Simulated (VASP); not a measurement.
Output of a VASP run:

OUTCAR:
```
 ion  position               nearest neighbor table
   1  0.000  0.000  0.000-   2 2.38   3 2.38   2 2.38   3 2.38   3 2.38   3 2.38   2 2.38   2 2.38
                             3 2.38   3 2.38   2 2.38   2 2.38
   2  0.333  0.667  0.500-   3 1.74   3 1.74   3 1.74   1 2.38   1 2.38   1 2.38   1 2.38   1 2.38
                             1 2.38
   3  0.667  0.333  0.500-   2 1.74   2 1.74   2 1.74   1 2.38   1 2.38   1 2.38   1 2.38   1 2.38
                             1 2.38
  LATTYP: Found a hexagonal cell.
 ALAT       =     3.0099995970
 C/A-ratio  =     1.0830566234
 Subroutine PRICEL returns:
 Original cell was already a primitive cell.
 Subroutine GETGRP returns: Found 24 space group operations
The static configuration has the point symmetry D_6h.
The dynamic configuration has the point symmetry D_6h.
 Subroutine INISYM returns: Found 24 space group operations
 Subroutine IBZKPT returns following result:
 Found     80 irreducible k-points:

 Following reciprocal coordinates:
            Coordinates               Weight
  0.000000  0.000000  0.000000      1.000000
  0.090909 -0.000000  0.000000      6.000000
  0.181818 -0.000000  0.000000      6.000000
  0.272727 -0.000000  0.000000      6.000000
  0.363636 -0.000000  0.000000      6.000000
  0.454545  0.000000  0.000000      6.000000
  0.090909  0.090909  0.000000      6.000000
  0.181818  0.090909  0.000000     12.000000
  0.272727  0.090909  0.000000     12.000000
  0.363636  0.090909  0.000000     12.000000
  0.454545  0.090909  0.000000      6.000000
  0.181818  0.181818  0.000000      6.000000
  0.272727  0.181818  0.000000     12.000000
  0.363636  0.181818  0.000000     12.000000
  0.272727  0.272727  0.000000      6.000000
  0.363636  0.272727  0.000000      6.000000
  0.000000  0.000000  0.111111      2.000000
  0.090909 -0.000000  0.111111     12.000000
  0.181818 -0.000000  0.111111     12.000000
  0.272727 -0.000000  0.111111     12.000000
  0.363636 -0.000000  0.111111     12.000000
  0.454545  0.000000  0.111111     12.000000
  0.090909  0.090909  0.111111     12.000000
  0.181818  0.090909  0.111111     24.000000
  0.272727  0.090909  0.111111     24.000000
  0.363636  0.090909  0.111111     24.000000
  0.454545  0.090909  0.111111     12.000000
  0.181818  0.181818  0.111111     12.000000
  0.272727  0.181818  0.111111     24.000000
  0.363636  0.181818  0.111111     24.000000
  0.272727  0.272727  0.111111     12.000000
  0.363636  0.272727  0.111111     12.000000
  0.000000  0.000000  0.222222      2.000000
  0.090909 -0.000000  0.222222     12.000000
  0.181818 -0.000000  0.222222     12.000000
  0.272727 -0.000000  0.222222     12.000000
  0.363636 -0.000000  0.222222     12.000000
  0.454545  0.000000  0.222222     12.000000
  0.090909  0.090909  0.222222     12.000000
  0.181818  0.090909  0.222222     24.000000
   k-points           NKPTS =     80   k-points in BZ     NKDIM =     80   number of bands    NBANDS=      8
   number of dos      NEDOS =    301   number of ions     NIONS =      3
   total plane-waves  NPLWV =  13824
   dimension x,y,z NGX =    24 NGY =   24 NGZ =   24
   dimension x,y,z NGXF=    48 NGYF=   48 NGZF=   48
   ions per type =               1   2
   PREC   = accura    normal or accurate (medium, high low for compatibility)
   ISTART =      0    job   : 0-new  1-cont  2-samecut
   ICHARG =      2    charge: 1-file 2-atom 10-const
   ISPIN  =      1    spin polarized calculation?
   LNONCOLLINEAR =      F non collinear calculations
   LSORBIT =      F    spin-orbit coupling
   INIWAV =      1    electr: 0-lowe 1-rand  2-diag
   ENCUT  =  520.0 eV  38.22 Ry    6.18 a.u.   5.60  5.60  6.06*2*pi/ulx,y,z
   NELM   =    100;   NELMIN=  2; NELMDL= -5     # of ELM steps
   EDIFF  = 0.1E-05   stopping-criterion for ELM
   LREAL  =      F    real-space projection
   NLSPLINE    = F    spline interpolate recip. space projectors
   LMAXMIX     =    2 max onsite mixed and CHGCAR
...
```

**OSZICAR**
```
       N       E                     dE             d eps       ncg     rms          rms(c)
DAV:   1     0.347792935060E+01    0.34779E+01   -0.38294E+03  1344   0.858E+02
DAV:   2    -0.195299274010E+02   -0.23008E+02   -0.22027E+02  1872   0.122E+02
DAV:   3    -0.197796848064E+02   -0.24976E+00   -0.24941E+00  1672   0.151E+01
DAV:   4    -0.197801571563E+02   -0.47235E-03   -0.47234E-03  2008   0.636E-01
DAV:   5    -0.197801581745E+02   -0.10182E-05   -0.10181E-05  1744   0.150E-02    0.546E+00
DAV:   6    -0.184755704988E+02    0.13046E+01   -0.27761E+00  1456   0.978E+00    0.256E+00
DAV:   7    -0.182774647392E+02    0.19811E+00   -0.98534E-01  1776   0.580E+00    0.871E-01
DAV:   8    -0.182754579076E+02    0.20068E-02   -0.14900E-02  1432   0.133E+00    0.188E-01
DAV:   9    -0.182752296775E+02    0.22823E-03   -0.20241E-03  1680   0.272E-01    0.683E-02
DAV:  10    -0.182752161593E+02    0.13518E-04   -0.11653E-04  1640   0.794E-02    0.228E-02
DAV:  11    -0.182752169418E+02   -0.78251E-06   -0.23109E-06  1752   0.158E-02
   1 F= -.18275217E+02 E0= -.18274832E+02  d E =-.769323E-03
```

File OUTCAR:
```
------------------------ aborting loop because EDIFF is reached ----------------------------------------
  FORCE on cell =-STRESS in cart. coord.  units (eV):
  Direction    XX          YY          ZZ          XY          YZ          ZX
  --------------------------------------------------------------------------------------
  Total       -1.0157113     -1.0157109     -1.0413151     -0.0000000      0.0000000     -0.0000000
  in kB      -63.6208851    -63.6208624    -65.2246299     -0.0000000      0.0000000     -0.0000000
  external PRESSURE =     -64.1554591 kB  Pullay stress =       0.0000000 kB
  volume of cell :       25.58
      direct lattice vectors                 reciprocal lattice vectors
     1.505000000 -2.606736000  0.000000000     0.332225914 -0.191810755  0.000000000
     1.505000000  2.606736000  0.000000000     0.332225914  0.191810755  0.000000000
     0.000000000  0.000000000  3.260000000     0.000000000  0.000000000  0.306748466
 POSITION                                       TOTAL-FORCE (eV/Angst)
 -----------------------------------------------------------------------------------
      0.00000      0.00000      0.00000        -0.000000     -0.000000      0.000000
      1.50500      0.86891      1.63000         0.000000      0.000000      0.000000
      1.50500     -0.86891      1.63000        -0.000000      0.000000      0.000000
 -----------------------------------------------------------------------------------
    total drift:                                0.000000     -0.000000      0.000000
  FREE ENERGIE OF THE ION-ELECTRON SYSTEM (eV)
  ---------------------------------------------------
  free  energy   TOTEN  =       -18.2752169418 eV

  energy  without entropy=      -18.2744476192  energy(sigma->0) =      -18.27483228
```
(Selected blocks of OUTCAR.)

### POSCAR
```
AlB2
1
    1.5050000000    -2.6067360000     0.0000000000
    1.5050000000     2.6067360000     0.0000000000
    0.0000000000     0.0000000000     3.2600000000
Al B
1 2
Direct
  0.0000000000   0.0000000000   0.0000000000
  0.3333330000   0.6666670000   0.5000000000
  0.6666670000   0.3333330000   0.5000000000
```

Problem. Write an INCAR and KPOINTS that could have produced this output.

Solution. One answer among several that fit: the input of the run itself, PBE GGA, plane waves, VASP's PBE PAW potentials (set 64).

**KPOINTS**
```
Automatic mesh
0
Gamma
11 11 9
0 0 0
```

INCAR:
```
ALGO = Normal
EDIFF = 1E-6
ENCUT = 520
GGA = PE
ISIF = 2
ISMEAR = 0
LASPH = .TRUE.
LCHARG = .FALSE.
LREAL = .FALSE.
LWAVE = .FALSE.
NELECT = 8.9
NELM = 100
PREC = Accurate
SIGMA = 0.05
SYSTEM = AlB2
```

POTCAR, in this order: Al B (PBE.64 set). Program: vasp_std.

The cell is charged, with a uniform compensating background.

The compound is AlB2 in the AlB2 type structure. The cell was not relaxed at this level. The run is one of a series of settings (ISMEAR = 0, NELECT = 8.9, SIGMA = 0.05 against the base run), some of them coarse on purpose. The electron count is odd and the run is not spin-polarised, which forces a metal.
